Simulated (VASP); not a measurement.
Level of theory: r2SCAN+rVV10, VASP's PBE PAW potentials (set 64) (plane waves; VASP 6.6.1).

The input files of a VASP run:

**KPOINTS**
```
Automatic mesh
0
Gamma
7 7 1
0 0 0
```

**POSCAR**
```
TiS2 monolayer
1
    3.4152879563    -0.0000000000    -0.0000000000
   -1.7076439782     2.9577264589     0.0000000000
    0.0000000000    -0.0000000000    18.7916738440
S Ti
2 1
Direct
  0.6666670000   0.3333330000   0.4252390755
  0.3333330000   0.6666670000   0.5747609245
  1.0000000000   0.0000000000   0.5000000000
```

INCAR:
```
SYSTEM = TiS2 monolayer
PREC = Accurate
ENCUT = 400
EDIFF = 1E-6
NELM = 100
ALGO = Normal
LREAL = .FALSE.
LASPH = .TRUE.
ISMEAR = 0
SIGMA = 0.05
METAGGA = R2SCAN
LUSE_VDW = .TRUE.
BPARAM = 11.95
CPARAM = 0.0093
LMIXTAU = .TRUE.
LMAXMIX = 4
LWAVE = .FALSE.
LCHARG = .FALSE.
IBRION = 2
ISIF = 4
NSW = 60
EDIFFG = -0.02
```

POTCAR, in this order: S Ti_sv (PBE.64 set). Program: vasp_std.

Output of the run:

OSZICAR:
```
       N       E                     dE             d eps       ncg     rms          rms(c)
DAV:   1     0.145211369197E+03    0.14521E+03   -0.10726E+04   320   0.103E+03
DAV:   2    -0.192784528521E+02   -0.16449E+03   -0.16220E+03   328   0.280E+02
DAV:   3    -0.409919372068E+02   -0.21713E+02   -0.21471E+02   480   0.941E+01
DAV:   4    -0.419879591831E+02   -0.99602E+00   -0.99545E+00   336   0.187E+01
DAV:   5    -0.420565716765E+02   -0.68612E-01   -0.68609E-01   440   0.410E+00    0.157E+01
DAV:   6    -0.372968442326E+02    0.47597E+01   -0.34199E+01   352   0.587E+01    0.991E+00
DAV:   7    -0.356958827912E+02    0.16010E+01   -0.12103E+01   360   0.248E+01    0.551E+00
DAV:   8    -0.342152391448E+02    0.14806E+01   -0.55755E+00   352   0.192E+01    0.427E+00
DAV:   9    -0.348642491139E+02   -0.64901E+00   -0.11927E+00   312   0.825E+00    0.787E-01
DAV:  10    -0.340372044473E+02    0.82704E+00   -0.23066E-01   272   0.548E+00    0.500E-01
DAV:  11    -0.335844753035E+02    0.45273E+00   -0.13577E-01   296   0.368E+00    0.875E-01
DAV:  12    -0.334723228862E+02    0.11215E+00   -0.17898E-01   288   0.435E+00    0.219E-01
DAV:  13    -0.332596434578E+02    0.21268E+00   -0.11239E-02   280   0.948E-01    0.140E-01
DAV:  14    -0.332571067817E+02    0.25367E-02   -0.76014E-04   368   0.269E-01    0.164E-01
DAV:  15    -0.331749973583E+02    0.82109E-01   -0.12608E-03   280   0.355E-01    0.173E-01
DAV:  16    -0.328034987509E+02    0.37150E+00   -0.42821E-02   256   0.200E+00    0.264E-01
DAV:  17    -0.327198721041E+02    0.83627E-01   -0.99697E-02   304   0.264E+00    0.312E-01
DAV:  18    -0.327081071902E+02    0.11765E-01   -0.13066E-02   256   0.101E+00    0.320E-01
DAV:  19    -0.327130689157E+02   -0.49617E-02   -0.81508E-04   304   0.295E-01    0.297E-01
DAV:  20    -0.326933110630E+02    0.19758E-01   -0.79425E-04   272   0.256E-01    0.317E-01
DAV:  21    -0.327324480439E+02   -0.39137E-01   -0.30669E-02   256   0.166E+00    0.445E-01
DAV:  22    -0.327199985716E+02    0.12449E-01   -0.76082E-04   288   0.299E-01    0.407E-01
DAV:  23    -0.327198291857E+02    0.16939E-03   -0.20598E-05   392   0.364E-02    0.405E-01
DAV:  24    -0.327183583841E+02    0.14708E-02   -0.33878E-03   256   0.621E-01    0.330E-01
DAV:  25    -0.326996476972E+02    0.18711E-01   -0.17906E-01   304   0.287E+00    0.302E-01
DAV:  26    -0.327048570295E+02   -0.52093E-02   -0.22099E-03   328   0.394E-01    0.321E-01
DAV:  27    -0.327063706881E+02   -0.15137E-02   -0.71214E-05   384   0.717E-02    0.332E-01
DAV:  28    -0.327068012197E+02   -0.43053E-03   -0.27471E-06   320   0.142E-02    0.331E-01
DAV:  29    -0.327071672111E+02   -0.36599E-03   -0.19936E-06   216   0.129E-02    0.334E-01
DAV:  30    -0.327124060204E+02   -0.52388E-02   -0.31971E-04   272   0.158E-01    0.377E-01
DAV:  31    -0.327073029580E+02    0.51031E-02   -0.82526E-04   256   0.242E-01    0.455E-01
DAV:  32    -0.327061578254E+02    0.11451E-02   -0.68519E-05   392   0.673E-02    0.483E-01
DAV:  33    -0.327081486049E+02   -0.19908E-02   -0.48119E-05   264   0.618E-02    0.494E-01
DAV:  34    -0.327058721078E+02    0.22765E-02   -0.86921E-05   256   0.891E-02    0.520E-01
DAV:  35    -0.327048421073E+02    0.10300E-02   -0.23976E-05   296   0.428E-02    0.534E-01
DAV:  36    -0.327025155765E+02    0.23265E-02   -0.19535E-04   296   0.101E-01    0.483E-01
DAV:  37    -0.327064101465E+02   -0.38946E-02   -0.56472E-04   280   0.179E-01    0.407E-01
DAV:  38    -0.326999352387E+02    0.64749E-02   -0.48973E-04   256   0.194E-01    0.329E-01
DAV:  39    -0.326999137342E+02    0.21504E-04   -0.65807E-04   264   0.193E-01    0.165E-01
DAV:  40    -0.327021201712E+02   -0.22064E-02   -0.20537E-04   296   0.103E-01    0.111E-01
DAV:  41    -0.327077038455E+02   -0.55837E-02   -0.23427E-04   256   0.141E-01    0.595E-02
DAV:  42    -0.327106832977E+02   -0.29795E-02   -0.10658E-04   288   0.927E-02    0.468E-02
DAV:  43    -0.327161254557E+02   -0.54422E-02   -0.37935E-04   256   0.166E-01    0.518E-02
DAV:  44    -0.327176809560E+02   -0.15555E-02   -0.60827E-05   304   0.650E-02    0.539E-02
DAV:  45    -0.327190833871E+02   -0.14024E-02   -0.88127E-05   256   0.722E-02    0.387E-02
DAV:  46    -0.327197969055E+02   -0.71352E-03   -0.51214E-05   288   0.536E-02    0.330E-02
DAV:  47    -0.327202651657E+02   -0.46826E-03   -0.12009E-05   256   0.323E-02    0.344E-02
DAV:  48    -0.327214098780E+02   -0.11447E-02   -0.68941E-05   256   0.667E-02    0.339E-02
DAV:  49    -0.327216149359E+02   -0.20506E-03   -0.10650E-05   304   0.254E-02    0.257E-02
DAV:  50    -0.327225840882E+02   -0.96915E-03   -0.99598E-05   256   0.799E-02    0.185E-02
DAV:  51    -0.327227942615E+02   -0.21017E-03   -0.14426E-05   312   0.281E-02    0.263E-02
DAV:  52    -0.327228866678E+02   -0.92406E-04   -0.26569E-06   256   0.127E-02    0.229E-02
DAV:  53    -0.327229213357E+02   -0.34668E-04   -0.20085E-06   240   0.128E-02    0.138E-02
DAV:  54    -0.327233763591E+02   -0.45502E-03   -0.13145E-04   256   0.832E-02    0.966E-03
DAV:  55    -0.327234503103E+02   -0.73951E-04   -0.27928E-05   312   0.354E-02    0.101E-02
DAV:  56    -0.327234200647E+02    0.30246E-04   -0.83885E-06   256   0.220E-02    0.105E-02
DAV:  57    -0.327234535122E+02   -0.33447E-04   -0.11484E-05   256   0.253E-02    0.940E-03
DAV:  58    -0.327234527396E+02    0.77257E-06   -0.63936E-06   288   0.209E-02
   1 F= -.32723453E+02 E0= -.32723453E+02  d E =-.327235E+02
```

OUTCAR:
```
------------------------ aborting loop because EDIFF is reached ----------------------------------------
  FORCE on cell =-STRESS in cart. coord.  units (eV):
  Direction    XX          YY          ZZ          XY          YZ          ZX
  --------------------------------------------------------------------------------------
  Total        0.0122997      0.0122997     -0.0595707     -0.0000000     -0.0000000     -0.0000000
  in kB        0.1038136      0.1038136     -0.5027964     -0.0000000     -0.0000000     -0.0000000
  external PRESSURE =      -0.0983897 kB  Pullay stress =       0.0000000 kB
  volume of cell :      189.82
      direct lattice vectors                 reciprocal lattice vectors
     3.415287956  0.000000000  0.000000000     0.292801079  0.169048763  0.000000000
    -1.707643978  2.957726459  0.000000000     0.000000000  0.338097527  0.000000000
     0.000000000  0.000000000 18.791673844     0.000000000  0.000000000  0.053215057
 POSITION                                       TOTAL-FORCE (eV/Angst)
 -----------------------------------------------------------------------------------
      1.70765      0.98591      7.99095        -0.000000     -0.000000     -0.009565
     -0.00000      1.97182     10.80072         0.000000      0.000000      0.009565
      0.00000      0.00000      9.39584         0.000000      0.000000      0.000000
 -----------------------------------------------------------------------------------
    total drift:                               -0.000000     -0.000000      0.000000
  FREE ENERGIE OF THE ION-ELECTRON SYSTEM (eV)
  ---------------------------------------------------
  free  energy   TOTEN  =       -32.7234527396 eV

  energy  without entropy=      -32.7234527193  energy(sigma->0) =      -32.72345273

 reached required accuracy - stopping structural energy minimisation
```
(Selected blocks of OUTCAR.)

The cell holds a wide vacuum, so values per volume refer to the whole cell.

The cell is a sheet with vacuum, built from a generated structure.
